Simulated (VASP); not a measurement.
All values below come from PBEsol GGA, VASP's PBE PAW potentials (set 64) (plane waves; VASP 6.6.1).

VASP ran on this input.

INCAR:
```
NELM = 100   # most electronic steps
ISIF = 2
ALGO = Normal
ENCUT = 400
EDIFF = 1E-7   # SCF stop (eV)
GGA = PS   # PBEsol
LCHARG = .True.
PREC = Accurate
LMAXMIX = 6
SYSTEM = HgSe
LORBIT = 11
LREAL = .False.   # projection in real space or not
NEDOS = 601
LASPH = .True.   # aspherical one-centre terms
ISMEAR = -5   # tetrahedra, Bloechl
LWAVE = .False.
```

**POSCAR**
```
HgSe
1
    0.0000000000     3.0729425260     3.0729425260
    3.0729425260     0.0000000000     3.0729425260
    3.0729425260     3.0729425260     0.0000000000
Hg Se
1 1
Direct
  0.0000000000   1.0000000000   0.0000000000
  0.2500000000   0.2500000000   0.2500000000
```

File KPOINTS:
```
Regular mesh
0
gamma
 12 12 12
```

POTCAR, in this order: Hg Se (PBE.64 set). Program: vasp_std.

The resulting files:

OUTCAR:
```
 ion  position               nearest neighbor table
   1  0.000  0.000  0.000-   2 2.66   2 2.66   2 2.66   2 2.66
   2  0.250  0.250  0.250-   1 2.66   1 2.66   1 2.66   1 2.66
  LATTYP: Found a face centered cubic cell.
 ALAT       =     6.1458850520
 Subroutine PRICEL returns:
 Original cell was already a primitive cell.
 Subroutine GETGRP returns: Found 24 space group operations
The static configuration has the point symmetry T_d .
The dynamic configuration has the point symmetry T_d .
 Subroutine INISYM returns: Found 24 space group operations
 Subroutine IBZKPT returns following result:
 Found     72 irreducible k-points:

 Following reciprocal coordinates:
            Coordinates               Weight
  0.000000  0.000000  0.000000      1.000000
  0.083333  0.000000  0.000000      8.000000
  0.166667  0.000000  0.000000      8.000000
  0.250000  0.000000  0.000000      8.000000
  0.333333  0.000000  0.000000      8.000000
  0.416667  0.000000  0.000000      8.000000
  0.500000  0.000000  0.000000      4.000000
  0.083333  0.083333  0.000000      6.000000
  0.166667  0.083333  0.000000     24.000000
  0.250000  0.083333  0.000000     24.000000
  0.333333  0.083333  0.000000     24.000000
  0.416667  0.083333  0.000000     24.000000
  0.500000  0.083333  0.000000     24.000000
 -0.416667  0.083333  0.000000     24.000000
 -0.333333  0.083333  0.000000     24.000000
 -0.250000  0.083333  0.000000     24.000000
 -0.166667  0.083333  0.000000     24.000000
 -0.083333  0.083333  0.000000     12.000000
  0.166667  0.166667  0.000000      6.000000
  0.250000  0.166667  0.000000     24.000000
  0.333333  0.166667  0.000000     24.000000
  0.416667  0.166667  0.000000     24.000000
  0.500000  0.166667  0.000000     24.000000
 -0.416667  0.166667  0.000000     24.000000
 -0.333333  0.166667  0.000000     24.000000
 -0.250000  0.166667  0.000000     24.000000
 -0.166667  0.166667  0.000000     12.000000
  0.250000  0.250000  0.000000      6.000000
  0.333333  0.250000  0.000000     24.000000
  0.416667  0.250000  0.000000     24.000000
  0.500000  0.250000  0.000000     24.000000
 -0.416667  0.250000  0.000000     24.000000
 -0.333333  0.250000  0.000000     24.000000
 -0.250000  0.250000  0.000000     12.000000
  0.333333  0.333333  0.000000      6.000000
  0.416667  0.333333  0.000000     24.000000
  0.500000  0.333333  0.000000     24.000000
 -0.416667  0.333333  0.000000     24.000000
 -0.333333  0.333333  0.000000     12.000000
  0.416667  0.416667  0.000000      6.000000
   k-points           NKPTS =     72   k-points in BZ     NKDIM =     72   number of bands    NBANDS=     13
   number of dos      NEDOS =    601   number of ions     NIONS =      2
   total plane-waves  NPLWV =  21952
   dimension x,y,z NGX =    28 NGY =   28 NGZ =   28
   dimension x,y,z NGXF=    56 NGYF=   56 NGZF=   56
   ions per type =               1   1
   PREC   = accura    normal or accurate (medium, high low for compatibility)
   ISTART =      0    job   : 0-new  1-cont  2-samecut
   ICHARG =      2    charge: 1-file 2-atom 10-const
   ISPIN  =      1    spin polarized calculation?
   LNONCOLLINEAR =      F non collinear calculations
   LSORBIT =      F    spin-orbit coupling
   INIWAV =      1    electr: 0-lowe 1-rand  2-diag
   ENCUT  =  400.0 eV  29.40 Ry    5.42 a.u.   7.09  7.09  7.09*2*pi/ulx,y,z
   NELM   =    100;   NELMIN=  2; NELMDL= -5     # of ELM steps
   EDIFF  = 0.1E-06   stopping-criterion for ELM
   LREAL  =      F    real-space projection
   NLSPLINE    = F    spline interpolate recip. space projectors
   LMAXMIX     =    6 max onsite mixed and CHGCAR
...
```

### OSZICAR
```
       N       E                     dE             d eps       ncg     rms          rms(c)
DAV:   1     0.941004961126E+02    0.94100E+02   -0.74245E+03  1920   0.994E+02
DAV:   2    -0.137241365326E+01   -0.95473E+02   -0.91750E+02  2167   0.254E+02
DAV:   3    -0.510322199935E+01   -0.37308E+01   -0.37191E+01  2147   0.515E+01
DAV:   4    -0.512101066319E+01   -0.17789E-01   -0.17787E-01  2087   0.368E+00
DAV:   5    -0.512111402326E+01   -0.10336E-03   -0.10336E-03  2192   0.258E-01    0.768E+00
DAV:   6    -0.482480839915E+01    0.29631E+00   -0.63458E-01  2513   0.125E+01    0.598E+00
DAV:   7    -0.481299331127E+01    0.11815E-01   -0.13017E-01  1977   0.301E+00    0.271E+00
DAV:   8    -0.481063885451E+01    0.23545E-02   -0.16933E-02  1987   0.188E+00    0.211E-01
DAV:   9    -0.481032974180E+01    0.30911E-03   -0.21789E-03  2172   0.749E-01    0.662E-02
DAV:  10    -0.481032027198E+01    0.94698E-05   -0.16098E-04  2002   0.164E-01    0.302E-02
DAV:  11    -0.481032710946E+01   -0.68375E-05   -0.45255E-05  2002   0.863E-02    0.209E-02
DAV:  12    -0.481032555862E+01    0.15508E-05   -0.79835E-06  2040   0.410E-02    0.630E-03
DAV:  13    -0.481032559264E+01   -0.34024E-07   -0.71964E-07  1987   0.620E-03
   1 F= -.48103256E+01 E0= -.48103256E+01  d E =0.000000E+00
```

OUTCAR:
```
------------------------ aborting loop because EDIFF is reached ----------------------------------------
  FORCE on cell =-STRESS in cart. coord.  units (eV):
  Direction    XX          YY          ZZ          XY          YZ          ZX
  --------------------------------------------------------------------------------------
  Total       -0.0216742     -0.0216742     -0.0216742      0.0000000     -0.0000000      0.0000000
  in kB       -0.5983565     -0.5983565     -0.5983565      0.0000000     -0.0000000      0.0000000
  external PRESSURE =      -0.5983565 kB  Pullay stress =       0.0000000 kB
  volume of cell :       58.04
      direct lattice vectors                 reciprocal lattice vectors
     0.000000000  3.072942526  3.072942526    -0.162710495  0.162710495  0.162710495
     3.072942526  0.000000000  3.072942526     0.162710495 -0.162710495  0.162710495
     3.072942526  3.072942526  0.000000000     0.162710495  0.162710495 -0.162710495
  FREE ENERGIE OF THE ION-ELECTRON SYSTEM (eV)
  ---------------------------------------------------
  free  energy   TOTEN  =        -4.8103255926 eV

  energy  without entropy=       -4.8103255926  energy(sigma->0) =       -4.81032559

 total charge

# of ion       s       p       d       tot
------------------------------------------
    1        0.710   0.393   9.380  10.484
    2        1.466   2.279   0.033   3.779
--------------------------------------------------
tot          2.176   2.673   9.413  14.263
```
(Selected blocks of OUTCAR.)

OUTCAR:
```
 val. band max:        1.3144239201   @ k =   0.0000   0.0000   0.0000

 cond. band min:       1.3144239607   @ k =   0.0000   0.0000   0.0000


 Fermi energy:         1.3150604235

 k-point     1 :       0.0000    0.0000    0.0000
  band No.  band energies     occupation
      1     -11.9605      2.00000
      2      -5.6740      2.00000
      3      -5.6740      2.00000
      4      -5.6740      2.00000
      5      -4.9744      2.00000
      6      -4.9744      2.00000
      7       0.2435      2.00000
      8       1.3144      2.00000
      9       1.3144      2.00000
     10       1.3144      0.00001
     11       6.7711      0.00000
     12       6.7711      0.00000
     13       6.7711      0.00000

 k-point     2 :       0.0833    0.0000    0.0000
  band No.  band energies     occupation
      1     -11.9319      2.00000
      2      -5.6629      2.00000
      3      -5.6606      2.00000
      4      -5.6606      2.00000
      5      -4.9756      2.00000
      6      -4.9756      2.00000
      7      -0.1987      2.00000
      8       1.2442      2.00000
      9       1.2442      2.00000
     10       1.6375     -0.00000
     11       6.5467      0.00000
     12       6.8706      0.00000
     13       6.8706      0.00000

 k-point     3 :       0.1667    0.0000    0.0000
  band No.  band energies     occupation
      1     -11.8528      2.00000
      2      -5.6255      2.00000
      3      -5.6255      2.00000
      4      -5.6181      2.00000
      5      -4.9767      2.00000
      6      -4.9767      2.00000
      7      -1.0119      2.00000
      8       1.0608      2.00000
      9       1.0608      2.00000
     10       2.0660      0.00000
     11       6.3475      0.00000
     12       7.1117      0.00000
     13       7.1117      0.00000

 k-point     4 :       0.2500    0.0000    0.0000
  band No.  band energies     occupation
      1     -11.7419      2.00000
      2      -5.5812      2.00000
      3      -5.5812      2.00000
...
```

For a metal the tetrahedron method with Blöchl corrections gives inexact stress and forces. Unless said otherwise, spin-orbit coupling is left out, though it shifts the bands of the heavy elements here.

The structure was generated: HgSe was put into the zinc blende type (F-43m), which need not be its known phase. It was relaxed first, which changed the volume by +18 %.
